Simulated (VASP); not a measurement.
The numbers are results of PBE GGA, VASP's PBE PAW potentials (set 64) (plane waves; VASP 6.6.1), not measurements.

Input for VASP

**KPOINTS**
```
Automatic mesh
0
G
  1 1 1
```

**POSCAR**
```
Al32As31
1.0
 11.4648462108   0.0000000000   0.0000000000
  0.0000000000  11.4648462108   0.0000000000
  0.0000000000   0.0000000000  11.4648462108
Al As
32 31
Direct
  0.5000000000   0.0000000000   0.0000000000
  0.7500000000   0.2500000000   0.0000000000
  0.7500000000   0.0000000000   0.2500000000
  0.0000000000   0.0000000000   0.0000000000
  0.2500000000   0.2500000000   0.0000000000
  0.5000000000   0.5000000000   0.0000000000
  0.7500000000   0.7500000000   0.0000000000
  0.2500000000   0.0000000000   0.2500000000
  0.4978540000   0.2461960000   0.2537740000
  0.7504120000   0.5041280000   0.2535100000
  0.5000000000   0.0000000000   0.5000000000
  0.7539380000   0.2542630000   0.4982460000
  0.7500000000   0.0000000000   0.7500000000
  0.0000000000   0.5000000000   0.0000000000
  0.2500000000   0.7500000000   0.0000000000
  0.0000000000   0.2500000000   0.2500000000
  0.2500000000   0.5000000000   0.2500000000
  0.5000000000   0.7500000000   0.2500000000
  0.0000000000   0.0000000000   0.5000000000
  0.2500000000   0.2500000000   0.5000000000
  0.5010720000   0.5041380000   0.5014630000
  0.7500000000   0.7500000000   0.5000000000
  0.2500000000   0.0000000000   0.7500000000
  0.5000000000   0.2500000000   0.7500000000
  0.7500000000   0.5000000000   0.7500000000
  0.0000000000   0.7500000000   0.2500000000
  0.0000000000   0.5000000000   0.5000000000
  0.2500000000   0.7500000000   0.5000000000
  0.0000000000   0.2500000000   0.7500000000
  0.2500000000   0.5000000000   0.7500000000
  0.5000000000   0.7500000000   0.7500000000
  0.0000000000   0.7500000000   0.7500000000
  0.6250000000   0.1250000000   0.1250000000
  0.8750000000   0.3750000000   0.1250000000
  0.8750000000   0.1250000000   0.3750000000
  0.1250000000   0.1250000000   0.1250000000
  0.3750000000   0.3750000000   0.1250000000
  0.6250000000   0.6250000000   0.1250000000
  0.8750000000   0.8750000000   0.1250000000
  0.3750000000   0.1250000000   0.3750000000
  0.8750000000   0.6250000000   0.3750000000
  0.6250000000   0.1250000000   0.6250000000
  0.8750000000   0.3750000000   0.6250000000
  0.8750000000   0.1250000000   0.8750000000
  0.1250000000   0.6250000000   0.1250000000
  0.3750000000   0.8750000000   0.1250000000
  0.1250000000   0.3750000000   0.3750000000
  0.3750000000   0.6250000000   0.3750000000
  0.6250000000   0.8750000000   0.3750000000
  0.1250000000   0.1250000000   0.6250000000
  0.3750000000   0.3750000000   0.6250000000
  0.6250000000   0.6250000000   0.6250000000
  0.8750000000   0.8750000000   0.6250000000
  0.3750000000   0.1250000000   0.8750000000
  0.6250000000   0.3750000000   0.8750000000
  0.8750000000   0.6250000000   0.8750000000
  0.1250000000   0.8750000000   0.3750000000
  0.1250000000   0.6250000000   0.6250000000
  0.3750000000   0.8750000000   0.6250000000
  0.1250000000   0.3750000000   0.8750000000
  0.3750000000   0.6250000000   0.8750000000
  0.6250000000   0.8750000000   0.8750000000
  0.1250000000   0.8750000000   0.8750000000
```

**INCAR**
```
EDIFF=1E-5
LREAL=Auto   ! projection in real space or not
LCHARG=.FALSE.
SYSTEM=Al32As31
NSW=60   ! most ionic steps
NELM=100
ISYM=0
NELECT=250.0
MAGMOM=63*0.0317
SIGMA=0.05   ! width (eV)
ALGO=Fast
ENCUT=400
IBRION=2   ! conjugate gradients
NUPDOWN=2
PREC=Normal
LMAXMIX=4
ISMEAR=0   ! Gaussian
ISIF=2
LORBIT=10
GGA=PE
EDIFFG=-0.03
ISPIN=2   ! spin-polarised
NELMIN=4
LASPH=.TRUE.
LWAVE=.TRUE.
```

POTCAR, in this order: Al As (PBE.64 set). Program: vasp_gam.

The run wrote:

### OSZICAR
```
...
RMM:   6    -0.292219116818E+03    0.72587E+01   -0.12084E+01   632   0.460E+00    0.102E+01
RMM:   7    -0.291567823493E+03    0.65129E+00   -0.97655E+00   638   0.428E+00    0.417E+00
RMM:   8    -0.291619512748E+03   -0.51689E-01   -0.73094E-01   635   0.174E+00    0.213E+00
RMM:   9    -0.291606723364E+03    0.12789E-01   -0.16050E-01   636   0.817E-01    0.542E-01
RMM:  10    -0.291613549882E+03   -0.68265E-02   -0.33555E-02   635   0.368E-01    0.314E-01
RMM:  11    -0.291616380931E+03   -0.28310E-02   -0.62778E-03   635   0.175E-01    0.175E-01
RMM:  12    -0.291617432468E+03   -0.10515E-02   -0.30800E-03   640   0.111E-01    0.846E-02
RMM:  13    -0.291617563771E+03   -0.13130E-03   -0.13260E-03   636   0.683E-02    0.470E-02
RMM:  14    -0.291617668731E+03   -0.10496E-03   -0.29035E-04   647   0.341E-02    0.256E-02
RMM:  15    -0.291617692460E+03   -0.23729E-04   -0.99384E-05   607   0.201E-02    0.166E-02
RMM:  16    -0.291617701961E+03   -0.95004E-05   -0.16251E-04   620   0.193E-02    0.639E-03
RMM:  17    -0.291617706038E+03   -0.40776E-05   -0.37254E-05   477   0.991E-03
   1 F= -.29161771E+03 E0= -.29158306E+03  d E =-.291618E+03  mag=     2.0000
       N       E                     dE             d eps       ncg     rms          rms(c)
DAV:   1    -0.291685810768E+03   -0.68109E-01   -0.20595E+00   688   0.272E+00    0.477E-01
RMM:   2    -0.291698277259E+03   -0.12466E-01   -0.15358E-01   636   0.682E-01    0.169E-01
RMM:   3    -0.291699807588E+03   -0.15303E-02   -0.23382E-02   652   0.286E-01    0.121E-01
RMM:   4    -0.291699881481E+03   -0.73893E-04   -0.41709E-03   646   0.127E-01    0.621E-02
RMM:   5    -0.291699955953E+03   -0.74472E-04   -0.96292E-04   655   0.657E-02    0.309E-02
RMM:   6    -0.291699988444E+03   -0.32491E-04   -0.27348E-04   689   0.336E-02    0.223E-02
RMM:   7    -0.291699994201E+03   -0.57575E-05   -0.45483E-05   503   0.149E-02
   2 F= -.29169999E+03 E0= -.29166677E+03  d E =-.822882E-01  mag=     2.0000
       N       E                     dE             d eps       ncg     rms          rms(c)
DAV:   1    -0.291705164796E+03   -0.51764E-02   -0.36085E-01   704   0.114E+00    0.200E-01
RMM:   2    -0.291707255757E+03   -0.20910E-02   -0.26106E-02   635   0.285E-01    0.704E-02
RMM:   3    -0.291707511609E+03   -0.25585E-03   -0.39527E-03   646   0.119E-01    0.499E-02
RMM:   4    -0.291707527459E+03   -0.15851E-04   -0.71264E-04   648   0.533E-02    0.256E-02
RMM:   5    -0.291707540069E+03   -0.12610E-04   -0.15396E-04   629   0.274E-02    0.130E-02
RMM:   6    -0.291707545337E+03   -0.52681E-05   -0.43400E-05   470   0.143E-02
   3 F= -.29170755E+03 E0= -.29167505E+03  d E =-.898393E-01  mag=     2.0000
       N       E                     dE             d eps       ncg     rms          rms(c)
DAV:   1    -0.291715489035E+03   -0.79490E-02   -0.12320E-01   680   0.715E-01    0.129E-01
RMM:   2    -0.291716405430E+03   -0.91639E-03   -0.87044E-03   632   0.174E-01    0.545E-02
RMM:   3    -0.291716558051E+03   -0.15262E-03   -0.15076E-03   638   0.790E-02    0.392E-02
RMM:   4    -0.291716553870E+03    0.41807E-05   -0.35393E-04   638   0.381E-02    0.171E-02
RMM:   5    -0.291716566712E+03   -0.12842E-04   -0.96684E-05   637   0.206E-02    0.956E-03
RMM:   6    -0.291716570090E+03   -0.33783E-05   -0.19552E-05   392   0.103E-02
   4 F= -.29171657E+03 E0= -.29168651E+03  d E =-.902475E-02  mag=     2.0000
       N       E                     dE             d eps       ncg     rms          rms(c)
DAV:   1    -0.291720275957E+03   -0.37092E-02   -0.20963E-01   664   0.935E-01    0.165E-01
RMM:   2    -0.291721620162E+03   -0.13442E-02   -0.14712E-02   632   0.226E-01    0.644E-02
RMM:   3    -0.291721846164E+03   -0.22600E-03   -0.23710E-03   644   0.101E-01    0.467E-02
RMM:   4    -0.291721847206E+03   -0.10423E-05   -0.42475E-04   637   0.459E-02    0.206E-02
RMM:   5    -0.291721861123E+03   -0.13917E-04   -0.12856E-04   638   0.254E-02    0.110E-02
RMM:   6    -0.291721864716E+03   -0.35929E-05   -0.30275E-05   424   0.129E-02
   5 F= -.29172186E+03 E0= -.29169411E+03  d E =-.143194E-01  mag=     2.0000
       N       E                     dE             d eps       ncg     rms          rms(c)
DAV:   1    -0.291726852946E+03   -0.49918E-02   -0.10465E-01   664   0.643E-01    0.109E-01
RMM:   2    -0.291727528436E+03   -0.67549E-03   -0.62535E-03   632   0.149E-01    0.520E-02
RMM:   3    -0.291727649896E+03   -0.12146E-03   -0.11947E-03   640   0.698E-02    0.373E-02
RMM:   4    -0.291727641616E+03    0.82797E-05   -0.38819E-04   634   0.372E-02    0.148E-02
RMM:   5    -0.291727654897E+03   -0.13281E-04   -0.96505E-05   626   0.198E-02    0.894E-03
RMM:   6    -0.291727658434E+03   -0.35364E-05   -0.17453E-05   388   0.959E-03
   6 F= -.29172766E+03 E0= -.29170151E+03  d E =-.579372E-02  mag=     2.0000
       N       E                     dE             d eps       ncg     rms          rms(c)
DAV:   1    -0.291729798204E+03   -0.21433E-02   -0.19767E-01   664   0.885E-01    0.147E-01
RMM:   2    -0.291730971449E+03   -0.11732E-02   -0.11677E-02   632   0.204E-01    0.676E-02
RMM:   3    -0.291731175760E+03   -0.20431E-03   -0.21501E-03   639   0.943E-02    0.467E-02
RMM:   4    -0.291731176648E+03   -0.88835E-06   -0.52380E-04   634   0.464E-02    0.204E-02
RMM:   5    -0.291731194667E+03   -0.18019E-04   -0.13463E-04   640   0.248E-02    0.113E-02
RMM:   6    -0.291731199282E+03   -0.46151E-05   -0.28983E-05   425   0.122E-02
   7 F= -.29173120E+03 E0= -.29170699E+03  d E =-.933457E-02  mag=     2.0000
       N       E                     dE             d eps       ncg     rms          rms(c)
DAV:   1    -0.291735052497E+03   -0.38578E-02   -0.12337E-01   704   0.707E-01    0.121E-01
RMM:   2    -0.291735999017E+03   -0.94652E-03   -0.74555E-03   632   0.165E-01    0.595E-02
RMM:   3    -0.291736155943E+03   -0.15693E-03   -0.14694E-03   637   0.784E-02    0.404E-02
RMM:   4    -0.291736157845E+03   -0.19020E-05   -0.41072E-04   634   0.402E-02    0.199E-02
RMM:   5    -0.291736173798E+03   -0.15953E-04   -0.97414E-05   629   0.210E-02    0.100E-02
RMM:   6    -0.291736177386E+03   -0.35876E-05   -0.18776E-05   388   0.105E-02
   8 F= -.29173618E+03 E0= -.29171354E+03  d E =-.497810E-02  mag=     2.0000
       N       E                     dE             d eps       ncg     rms          rms(c)
DAV:   1    -0.291737340638E+03   -0.11668E-02   -0.87948E-02   680   0.601E-01    0.990E-02
RMM:   2    -0.291737906480E+03   -0.56584E-03   -0.52800E-03   632   0.139E-01    0.451E-02
RMM:   3    -0.291738004439E+03   -0.97959E-04   -0.94947E-04   640   0.645E-02    0.304E-02
RMM:   4    -0.291738009142E+03   -0.47029E-05   -0.18820E-04   634   0.306E-02    0.145E-02
RMM:   5    -0.291738016307E+03   -0.71657E-05   -0.53421E-05   558   0.166E-02
   9 F= -.29173802E+03 E0= -.29171651E+03  d E =-.681703E-02  mag=     2.0000
       N       E                     dE             d eps       ncg     rms          rms(c)
DAV:   1    -0.291738056612E+03   -0.47471E-04   -0.53791E-03   704   0.149E-01    0.249E-02
RMM:   2    -0.291738090444E+03   -0.33832E-04   -0.34666E-04   632   0.357E-02    0.121E-02
RMM:   3    -0.291738097813E+03   -0.73682E-05   -0.64465E-05   565   0.170E-02    0.893E-03
RMM:   4    -0.291738098491E+03   -0.67813E-06   -0.12280E-05   384   0.818E-03
  10 F= -.29173810E+03 E0= -.29171684E+03  d E =-.689921E-02  mag=     2.0000
       N       E                     dE             d eps       ncg     rms          rms(c)
DAV:   1    -0.291738906090E+03   -0.80828E-03   -0.69407E-02   656   0.516E-01    0.887E-02
RMM:   2    -0.291739326888E+03   -0.42080E-03   -0.48469E-03   632   0.127E-01    0.330E-02
RMM:   3    -0.291739395234E+03   -0.68346E-04   -0.76181E-04   640   0.556E-02    0.239E-02
RMM:   4    -0.291739399264E+03   -0.40302E-05   -0.11651E-04   636   0.240E-02    0.125E-02
RMM:   5    -0.291739402019E+03   -0.27548E-05   -0.31606E-05   424   0.127E-02
  11 F= -.29173940E+03 E0= -.29171815E+03  d E =-.130353E-02  mag=     2.0000
```

### OUTCAR
```
------------------------ aborting loop because EDIFF is reached ----------------------------------------
  FORCE on cell =-STRESS in cart. coord.  units (eV):
  Direction    XX          YY          ZZ          XY          YZ          ZX
  --------------------------------------------------------------------------------------
  Total      -10.8944224    -11.5579679    -10.8410033      0.2157568      0.2513133      0.1569390
  in kB      -11.5827075    -12.2881743    -11.5259136      0.2293878      0.2671908      0.1668541
  external PRESSURE =     -11.7989318 kB  Pullay stress =       0.0000000 kB
  volume of cell :     1506.97
      direct lattice vectors                 reciprocal lattice vectors
    11.464846211  0.000000000  0.000000000     0.087223150  0.000000000  0.000000000
     0.000000000 11.464846211  0.000000000     0.000000000  0.087223150  0.000000000
     0.000000000  0.000000000 11.464846211     0.000000000  0.000000000  0.087223150
  FREE ENERGIE OF THE ION-ELECTRON SYSTEM (eV)
  ---------------------------------------------------
  free  energy   TOTEN  =      -291.7394020191 eV

  energy  without entropy=     -291.6968895358  energy(sigma->0) =     -291.71814578

 total charge

# of ion       s       p       d       tot
------------------------------------------
    1        0.397   0.353   0.000   0.750
    2        0.393   0.360   0.000   0.753
    3        0.393   0.360   0.000   0.753
    4        0.393   0.358   0.000   0.751
    5        0.397   0.353   0.000   0.750
    6        0.393   0.360   0.000   0.753
    7        0.397   0.353   0.000   0.750
    8        0.397   0.353   0.000   0.750
    9        0.418   0.313   0.000   0.731
   10        0.417   0.312   0.000   0.729
   11        0.393   0.360   0.000   0.753
   12        0.417   0.312   0.000   0.729
   13        0.397   0.352   0.000   0.749
   14        0.397   0.353   0.000   0.750
   15        0.393   0.358   0.000   0.752
   16        0.393   0.360   0.000   0.753
   17        0.393   0.360   0.000   0.753
   18        0.393   0.360   0.000   0.753
   19        0.397   0.353   0.000   0.750
   20        0.393   0.360   0.000   0.753
   21        0.418   0.312   0.000   0.730
   22        0.393   0.360   0.000   0.753
   23        0.393   0.358   0.000   0.751
   24        0.393   0.360   0.000   0.753
   25        0.393   0.360   0.000   0.753
   26        0.397   0.353   0.000   0.750
   27        0.393   0.360   0.000   0.753
   28        0.397   0.353   0.000   0.750
   29        0.397   0.353   0.000   0.750
   30        0.397   0.353   0.000   0.750
   31        0.397   0.353   0.000   0.750
   32        0.393   0.358   0.000   0.751
   33        1.191   1.650   0.024   2.865
   34        1.195   1.638   0.022   2.854
   35        1.191   1.650   0.024   2.865
   36        1.187   1.669   0.023   2.879
   37        1.195   1.638   0.022   2.854
   38        1.191   1.649   0.024   2.864
   39        1.191   1.658   0.021   2.870
   40        1.191   1.650   0.024   2.865
   41        1.191   1.649   0.024   2.864
   42        1.191   1.649   0.024   2.864
   43        1.195   1.637   0.022   2.854
   44        1.187   1.668   0.023   2.879
   45        1.187   1.669   0.023   2.879
   46        1.191   1.657   0.021   2.869
   47        1.186   1.668   0.023   2.877
   48        1.191   1.650   0.024   2.865
   49        1.186   1.669   0.023   2.878
   50        1.187   1.668   0.023   2.879
   51        1.195   1.638   0.022   2.854
   52        1.191   1.649   0.024   2.864
   53        1.191   1.657   0.021   2.869
   54        1.187   1.668   0.023   2.879
   55        1.186   1.668   0.024   2.878
   56        1.187   1.668   0.023   2.878
   57        1.197   1.641   0.023   2.861
   58        1.187   1.668   0.023   2.879
   59        1.191   1.657   0.021   2.869
   60        1.197   1.641   0.023   2.862
   61        1.187   1.669   0.023   2.879
   62        1.197   1.641   0.023   2.861
   63        1.186   1.669   0.023   2.879
--------------------------------------------------
tot         49.630  62.556   0.709 112.895

 magnetization (x)

# of ion       s       p       d       tot
------------------------------------------
    1       -0.000   0.003   0.000   0.003
    2       -0.000   0.004   0.000   0.004
    3       -0.000   0.004   0.000   0.004
    4       -0.000   0.003   0.000   0.003
    5       -0.000   0.003   0.000   0.003
    6       -0.000   0.004   0.000   0.004
    7       -0.000   0.003   0.000   0.003
    8       -0.000   0.003   0.000   0.003
    9        0.000   0.004   0.000   0.004
   10        0.000   0.004   0.000   0.004
   11       -0.000   0.004   0.000   0.004
   12        0.000   0.004   0.000   0.004
   13       -0.000   0.003   0.000   0.003
   14       -0.000   0.003   0.000   0.003
   15       -0.000   0.003   0.000   0.003
   16       -0.000   0.004   0.000   0.004
   17       -0.000   0.004   0.000   0.004
   18       -0.000   0.004   0.000   0.004
...
```
(Selected blocks of OUTCAR.)

### CONTCAR
```
Al32As31
   1.00000000000000
    11.4648462107999993    0.0000000000000000    0.0000000000000000
     0.0000000000000000   11.4648462107999993    0.0000000000000000
     0.0000000000000000    0.0000000000000000   11.4648462107999993
  Al              As
    32    31
Direct
     0.4999422557207800    0.0011169913976673    0.9999054198163232
     0.7493071120123415    0.2494127218333952    0.9988561475688185
     0.7497189503447659    0.9998215119508395    0.2508270608066704
     0.0009156562846714    0.0006550335819631    0.9990738944267352
     0.2499644813343321    0.2487200667512681    0.9998257639938569
     0.5009798886538335    0.5008424932902273    0.9988903507887725
     0.7500816407011803    0.7490950978274015    0.0000965180647658
     0.2498622930066892    0.0011691172186994    0.2499892834603469
     0.5023637711327521    0.2509959892169711    0.2521746775167132
     0.7470429498117880    0.4980459832576584    0.2535554840529812
     0.5007212716189607    0.9999982427988792    0.4995663829357163
     0.7471052906149486    0.2531360536602503    0.4961034364215454
     0.7499120380185603    0.0017681815085276    0.7497843623321956
     0.0001845013987177    0.5012833526774332    0.0001447065770646
     0.2491134812911972    0.7494267498559344    0.9991298545558263
     0.0015165751988934    0.2491135952832476    0.2507996864905301
     0.2484777460227468    0.5009685594064462    0.2509757318007934
     0.5005910073283643    0.7503552471903093    0.2506553003704642
     0.0000716018170127    0.0013119545324789    0.5002283781626864
     0.2485783359319160    0.2492380816253158    0.4993909927342839
     0.5025004775037761    0.4988816713503901    0.4978953277000583
     0.7496908817374300    0.7505044454825720    0.4996123413831329
     0.2491891466879825    0.0006685173345439    0.7510901460296280
     0.5009914436113568    0.2493490356668491    0.7513220579024745
     0.7494883617382398    0.5008866906940839    0.7515405995527501
     0.0002415390057667    0.7490340016957185    0.2500199301168554
     0.0015306072176643    0.5011217941571995    0.4995652337880787
     0.2501006816127431    0.7492290922637599    0.5002660056149121
     0.0002911958134276    0.2487840692138651    0.7505333579498835
     0.2497915321110176    0.5014556212519451    0.7505905881218010
     0.5000195955348014    0.7491339432191890    0.7504882253606863
     0.0009871461709090    0.7495672565392338    0.7511540245331157
     0.6259478770146413    0.1263350041738244    0.1267658552847623
     0.8731826936960113    0.3741180440923497    0.1270987816779887
     0.8732159026513353    0.1267168994017747    0.3743239224211691
     0.1250934826291614    0.1250551527470558    0.1249148478308467
     0.3767678925071232    0.3760310487370304    0.1269034238420519
     0.6243355326524008    0.6233941500937279    0.1271028362759481
     0.8751830065292306    0.8750629917696329    0.1250016516049186
     0.3767215276573099    0.1265254015099210    0.3757906519409850
     0.8734100852543162    0.6236425189843888    0.3758454500302992
     0.6244870506224552    0.1274984775349730    0.6222785624066997
     0.8735450097365990    0.3759873188646899    0.6234386989550692
     0.8749107171973023    0.1251632401372370    0.8750973392433159
     0.1250213478340307    0.6250352313269568    0.1250610494396086
     0.3748741292616993    0.8750591603347934    0.1249215660545489
     0.1249216254652346    0.3750365963855346    0.3751416344734688
     0.3767215420242148    0.6235780966035306    0.3743278083317494
     0.6250504838987577    0.8750641925437582    0.3751184457434093
     0.1249837706527599    0.1250962171355735    0.6251990617803401
     0.3765517931157490    0.3741592130353448    0.6234971631478520
     0.6258897279364130    0.6237409080528288    0.6235297324077355
     0.8751258344279337    0.8752529752030468    0.6252725511469230
     0.3751720291205758    0.1251257863963810    0.8749483629233736
     0.6250798528235596    0.3750530139405892    0.8750580670118393
     0.8750368018722327    0.6250152856734824    0.8752240737145122
     0.1250140647335047    0.8751469173374412    0.3751308590150186
     0.1252202008242290    0.6251724915864862    0.6251663243996205
     0.3751102043646644    0.8751493674770141    0.6252695686232869
     0.1250456941710658    0.3750504562047798    0.8752450984601569
     0.3751391002029882    0.6249638708625052    0.8752075900733408
     0.6251567930327471    0.8753358352694051    0.8749748224126829
     0.1250867691001789    0.8750679728496770    0.8750859283960123
```

The cell is charged, with a uniform compensating background. The supercell is sampled at Γ alone, which is coarse: total energies, pressure and levels can be off, energies of defects by several tenths of an eV.

The cell is a supercell with a defect, built from AlAs (zinc blende): vac_As, charge +1. NUPDOWN=2 holds it in a triplet. With an even number of electrons a singlet is possible too, so this imposed spin state need not be the ground state, and its energy and geometry belong to the triplet only.
